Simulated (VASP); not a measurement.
# Be5Pd (F-43m) in VASP: single point with r2SCAN

Aim: the single point of Be5Pd with r2SCAN.

Everything below comes from runs of VASP 6.6.1. Logs are shortened: lines on timing, memory, paths and dates and some standing lists are left out, and cuts for length are marked.

## 1. The structure

Symmetry: F-43m, No. 216, cubic system. Conventional cell: a = 5.958 Å, b = 5.958 Å, c = 5.958 Å, α = 90.00°, β = 90.00°, γ = 90.00°. Be (site symmetry 3m) has 6 Be at 2.11 Å as nearest neighbours. Be (site symmetry -43m) is surrounded by 12 Be at 2.47 Å and 4 Pd at 2.58 Å. Around Pd (site symmetry -43m) lie 16 Be at 2.47 to 2.58 Å.

The cell was built by a generator and needn't be a form met in nature.

## 2. Single point, r2SCAN

Contents of POSCAR:

```
Be5Pd
1.0
    0.0000000000      2.9791161700      2.9791161700
    2.9791161700      0.0000000000      2.9791161700
    2.9791161700      2.9791161700      0.0000000000
Be Pd
5 1
Direct
    0.6250000000      0.6250000000      0.6250000000
    0.1250000000      0.6250000000      0.6250000000
    0.6250000000      0.6250000000      0.1250000000
    0.6250000000      0.1250000000      0.6250000000
    0.2500000000      0.2500000000      0.2500000000
    0.0000000000      0.0000000000      0.0000000000
```

Contents of INCAR.step1:

```
PREC = Accurate
ENCUT = 520
ISMEAR = -1
SIGMA = 0.1
LREAL = F
LASPH = T
NELM = 60
NBANDS = 19
GGA = PE
ALGO = Normal
EDIFF = 1E-4
LWAVE = T
LCHARG = F
```

Contents of INCAR.step2:

```
PREC = Accurate
ENCUT = 520
EDIFF = 1E-6
ISMEAR = -1
SIGMA = 0.1
LREAL = F
LASPH = T
NELM = 60
ALGO = Normal
ISIF = 2
LWAVE = F
LCHARG = F
METAGGA = R2SCAN
LMIXTAU = T
NBANDS = 19
ISTART = 1
```

Contents of KPOINTS:

```
Automatic mesh
0
Gamma
  10 10 10
```

Potentials or basis: VASP PAW PBE potentials, release 64 (Be, Pd).

On the command line:

```console
cat potpaw_PBE.64/Be/POTCAR potpaw_PBE.64/Pd/POTCAR > POTCAR
cp INCAR.step1 INCAR
mpirun -np 1 vasp_std > vasp.out
cp INCAR.step2 INCAR
mpirun -np 1 vasp_std > vasp.out
```

OUTCAR:

```text
PREC = Accurate
   ENCUT = 520
   EDIFF = 1E-6
   ISMEAR = -1
   LREAL = F
   LASPH = T
   NELM = 60
   ISIF = 2
   METAGGA = R2SCAN
   ISTART = 1

 ion  position               nearest neighbor table
   1  0.625  0.625  0.625-   2 2.11   3 2.11   4 2.11   3 2.11   4 2.11   2 2.11   6 2.47   6 2.47
                             6 2.47
   2  0.125  0.625  0.625-   1 2.11   3 2.11   4 2.11   1 2.11   3 2.11   4 2.11   6 2.47   6 2.47
                             6 2.47
   3  0.625  0.625  0.125-   1 2.11   1 2.11   2 2.11   4 2.11   4 2.11   2 2.11   6 2.47   6 2.47
                             6 2.47
   4  0.625  0.125  0.625-   1 2.11   3 2.11   1 2.11   2 2.11   3 2.11   2 2.11   6 2.47   6 2.47
                             6 2.47
   5  0.250  0.250  0.250-   6 2.58   6 2.58   6 2.58   6 2.58
   6  0.000  0.000  0.000-   2 2.47   3 2.47   4 2.47   1 2.47   2 2.47   3 2.47   1 2.47   2 2.47
                             4 2.47   1 2.47   3 2.47   4 2.47   5 2.58   5 2.58   5 2.58   5 2.58

  LATTYP: Found a face centered cubic cell.
 ALAT       =     5.9582323400

  Lattice vectors:

 A1 = (   0.0000000000,   2.9791161700,   2.9791161700)
 A2 = (   2.9791161700,   0.0000000000,   2.9791161700)
 A3 = (   2.9791161700,   2.9791161700,   0.0000000000)

Analysis of symmetry for initial positions (statically):
=====================================================================
 Subroutine PRICEL returns:
 Original cell was already a primitive cell.

 Routine SETGRP: Setting up the symmetry group for a
 face centered cubic supercell.

 Subroutine GETGRP returns: Found 24 space group operations
 (whereof 24 operations were pure point group operations)
 out of a pool of 48 trial point group operations.

The static configuration has the point symmetry T_d .

Analysis of symmetry for dynamics (positions and initial velocities):
=====================================================================
 Subroutine PRICEL returns:
 Original cell was already a primitive cell.

 Routine SETGRP: Setting up the symmetry group for a
 face centered cubic supercell.

 Subroutine GETGRP returns: Found 24 space group operations
 (whereof 24 operations were pure point group operations)
 out of a pool of 48 trial point group operations.

The dynamic configuration has the point symmetry T_d .

 Subroutine INISYM returns: Found 24 space group operations
 (whereof 24 operations are pure point group operations),
 and found     1 'primitive' translations

----------------------------------------------------------------------------------------

                                     Primitive cell

  volume of cell :      52.8801

  direct lattice vectors                    reciprocal lattice vectors
     0.000000000  2.979116170  2.979116170    -0.167835013  0.167835013  0.167835013
     2.979116170  0.000000000  2.979116170     0.167835013 -0.167835013  0.167835013
     2.979116170  2.979116170  0.000000000     0.167835013  0.167835013 -0.167835013

  length of vectors
     4.213106491  4.213106491  4.213106491     0.290698769  0.290698769  0.290698769

  position of ions in fractional coordinates (direct lattice)
     0.625000000  0.625000000  0.625000000
     0.125000000  0.625000000  0.625000000
     0.625000000  0.625000000  0.125000000
     0.625000000  0.125000000  0.625000000
     0.250000000  0.250000000  0.250000000
     0.000000000  0.000000000  0.000000000

  ion indices of the primitive-cell ions
   primitive index   ion index
                 1           1
                 2           2
                 3           3
                 4           4
                 5           5
                 6           6

----------------------------------------------------------------------------------------

 KPOINTS: Automatic mesh

Automatic generation of k-mesh.
 Grid dimensions read from file:
 generate k-points for:   10   10   10

 Generating k-lattice:

  Cartesian coordinates                     Fractional coordinates (reciprocal lattice)
    -0.016783501  0.016783501  0.016783501     0.100000000  0.000000000  0.000000000
     0.016783501 -0.016783501  0.016783501     0.000000000  0.100000000  0.000000000
     0.016783501  0.016783501 -0.016783501     0.000000000  0.000000000  0.100000000

  Length of vectors
     0.029069877  0.029069877  0.029069877

  Shift w.r.t. Gamma in fractional coordinates (k-lattice)
     0.000000000  0.000000000  0.000000000

 Subroutine IBZKPT returns following result:
 ===========================================

 Found     47 irreducible k-points:

 Following reciprocal coordinates:
            Coordinates               Weight
  0.000000  0.000000  0.000000      1.000000
  0.100000  0.000000  0.000000      8.000000
  0.200000  0.000000  0.000000      8.000000
  0.300000  0.000000  0.000000      8.000000
  0.400000  0.000000  0.000000      8.000000
  0.500000  0.000000  0.000000      4.000000
[... 16 lines left out ...]
  0.300000  0.300000  0.000000      6.000000
  0.400000  0.300000  0.000000     24.000000
 [... further k-points ...]
   k-points           NKPTS =     47   k-points in BZ     NKDIM =     47   number of bands    NBANDS=     19
   number of dos      NEDOS =    301   number of ions     NIONS =      6
   total plane-waves  NPLWV =  32768
   dimension x,y,z NGX =    32 NGY =   32 NGZ =   32
   dimension x,y,z NGXF=    64 NGYF=   64 NGZF=   64
   ions per type =               5   1
   NGX,Y,Z   is equivalent  to a cutoff of  12.63, 12.63, 12.63 a.u.
   NGXF,Y,Z  is equivalent  to a cutoff of  25.25, 25.25, 25.25 a.u.
 SYSTEM =  unknown system
   PREC   = accura    normal or accurate (medium, high low for compatibility)
   ISTART =      1    job   : 0-new  1-cont  2-samecut
   ICHARG =      0    charge: 1-file 2-atom 10-const
   ISPIN  =      1    spin polarized calculation?
   LNONCOLLINEAR =      F non collinear calculations
   LSORBIT =      F    spin-orbit coupling
   LASPH  =      T    aspherical Exc in radial PAW
   ENCUT  =  520.0 eV  38.22 Ry    6.18 a.u.   7.83  7.83  7.83*2*pi/ulx,y,z
   NELM   =     60;   NELMIN=  2; NELMDL=  0     # of ELM steps
   EDIFF  = 0.1E-05   stopping-criterion for ELM
   LREAL  =      F    real-space projection
   EDIFFG = 0.1E-04   stopping-criterion for IOM
   NSW    =      0    number of steps for IOM
   IBRION =     -1    ionic relax: 0-MD 1-quasi-New 2-CG
   NFREE  =      0    steps in history (QN), initial steepest desc. (CG)
   ISIF   =      2    stress and relaxation
   ISYM   =      2    0-nonsym 1-usesym 2-fastsym
   POTIM  = 0.5000    time-step for ionic-motion
   TEBEG  =    0.0;   TEEND  =   0.0 temperature during run
   PSTRESS=    0.0 pullay stress
   NELECT =      20.0000    total number of electrons
   NUPDOWN=      -1.0000    fix difference up-down
   EMIN   =  10.00;   EMAX   =-10.00  energy-range for DOS
   EFERMI =   0.00;   METHOD = LEGACY
   ISMEAR =    -1;   SIGMA  =   0.10  broadening in eV -4-tet -1-fermi 0-gaus
   EFERMI_NEDOS =   21; number of points for ismear=-14 and -15
   IALGO  =     38    algorithm
   IMIX   =      4    mixing-type and parameters
     AMIX     =   0.40;   BMIX     =  1.00
     AMIX_MAG =   1.60;   BMIX_MAG =  1.00
  volume/ion in A,a.u.               =       8.81        59.48
  Fermi-wavevector in a.u.,A,eV,Ry     =   1.183916  2.237276 19.070688  1.401656
  Thomas-Fermi vector in A             =   2.320140
   LORBIT       =      0    0 simple, 1 ext, 2 COOP (PROOUT), +10 PAW based schemes
   METAGGA = R2SCAN    functional components
   LHFCALC =     F    Hartree Fock is set to
   AEXX    =    0.0000 exact exchange contribution
   IVDW    =     0    specifies the selected vdW correction
   LEPSILON=     F    determine dielectric tensor
   LRPA    =     F    only Hartree local field effects (RPA)
 non-spin polarized calculation
  energy-cutoff  :      520.00
  volume of cell :       52.88
 maximum number of plane-waves:      1440
   NGX = 15   NGY = 15   NGZ = 15

 number of electron      19.9999997 magnetization

 Free energy of the ion-electron system (eV)
  ---------------------------------------------------
  ext. energy  EPLUGINS =         0.00000000
  ---------------------------------------------------
  free energy    TOTEN  =       -46.58968577 eV

  energy without entropy =      -46.56370745  energy(sigma->0) =      -46.57669661

 E-fermi :   8.0743     XC(G=0): -12.2846

 val. band max:        7.9877611404   @ k =   0.5000   0.4000   0.0000
 cond. band min:       8.1802681824   @ k =   0.5000   0.4000   0.1000
 fundamental gap:      0.1925070419
 Fermi energy:         8.0743070148

 k-point     1 :       0.0000    0.0000    0.0000
  band No.  band energies     occupation
      1      -3.1709      2.00000
      2       2.3333      2.00000
      3       2.3333      2.00000
      4       2.3333      2.00000
      5       3.0811      2.00000
      6       3.0811      2.00000
[... 11 lines left out ...]
     18      14.5968      0.00000
     19      14.5968      0.00000

 k-point     2 :       0.1000    0.0000    0.0000
  band No.  band energies     occupation
      1      -3.0577      2.00000
      2       2.1957      2.00000
      3       2.3662      2.00000
      4       2.3662      2.00000
      5       3.0867      2.00000
      6       3.0867      2.00000
[... 11 lines left out ...]
     18      15.2467      0.00000
     19      15.2467      0.00000

 k-point     3 :       0.2000    0.0000    0.0000
  band No.  band energies     occupation
      1      -2.7217      2.00000
      2       1.8059      2.00000
      3       2.4293      2.00000
      4       2.4293      2.00000
      5       3.1436      2.00000
      6       3.1436      2.00000
[... 11 lines left out ...]
     18      16.5333      0.00000
     19      16.5333      0.00000

 k-point     4 :       0.3000    0.0000    0.0000
  band No.  band energies     occupation
      1      -2.1765      2.00000
      2       1.1869      2.00000
      3       2.4539      2.00000
      4       2.4540      2.00000
      5       3.3170      2.00000
      6       3.3170      2.00000
[... 407 lines left out ...]
     18      17.1393      0.00000
     19      18.8539      0.00000

 k-point    23 :       0.3000    0.3000    0.0000
  band No.  band energies     occupation
      1      -1.8582      2.00000
      2       1.5465      2.00000
      3       1.8493      2.00000
      4       2.8977      2.00000
      5       2.8977      2.00000
      6       3.4446      2.00000
[... 11 lines left out ...]
     18      16.2350      0.00000
     19      18.2201      0.00000

 k-point    24 :       0.4000    0.3000    0.0000
  band No.  band energies     occupation
      1      -1.3488      2.00000
      2       1.3061      2.00000
      3       1.5761      2.00000
      4       3.0013      2.00000
      5       3.1096      2.00000
      6       3.6081      2.00000
[... 11 lines left out ...]
     18      17.2095      0.00000
     19      18.4132      0.00000

 [... further k-points ...]
[... 5 lines left out ...]
  --------------------------------------------------------------------------------------
  -------------------------------------------------------------------------------------
  Total        0.5316510      0.5316510      0.5316510     -0.0000000      0.0000000      0.0000000
  in kB       16.1081232     16.1081232     16.1081232     -0.0000000      0.0000000      0.0000000
  external PRESSURE =      16.1081232 kB  Pullay stress =       0.0000000 kB

 VOLUME and BASIS-vectors are now :
 -----------------------------------------------------------------------------
  energy-cutoff  :      520.00
  volume of cell :       52.88
      direct lattice vectors                 reciprocal lattice vectors
     0.000000000  2.979116170  2.979116170    -0.167835013  0.167835013  0.167835013
     2.979116170  0.000000000  2.979116170     0.167835013 -0.167835013  0.167835013
     2.979116170  2.979116170  0.000000000     0.167835013  0.167835013 -0.167835013

 POSITION                                       TOTAL-FORCE (eV/Angst)
 -----------------------------------------------------------------------------------
      3.72390      3.72390      3.72390        -0.029569     -0.029569     -0.029569
      3.72390      2.23434      2.23434        -0.029569      0.029569      0.029569
      2.23434      2.23434      3.72390         0.029569      0.029569     -0.029569
      2.23434      3.72390      2.23434         0.029569     -0.029569      0.029569
      1.48956      1.48956      1.48956         0.000000      0.000000      0.000000
      0.00000      0.00000      0.00000         0.000000      0.000000      0.000000
 -----------------------------------------------------------------------------------
    total drift:                               -0.000000     -0.000000     -0.000000

  FREE ENERGIE OF THE ION-ELECTRON SYSTEM (eV)
  ---------------------------------------------------
  free  energy   TOTEN  =       -46.5896857724 eV

  energy  without entropy=      -46.5637074482  energy(sigma->0) =      -46.57669661
```

Wall time 54 s (1 thread of Intel Xeon 6975P-C (Granite Rapids), shared host); peak memory 0.21 GiB.

What came out:

```
Free energy            : -46.5897 eV
Pressure               : 1.6 GPa
Band gap on the k mesh : none (metal or under the smearing width)
```

Caveat: the PAW data sets were made with another functional, which shifts forces and pressure a little.
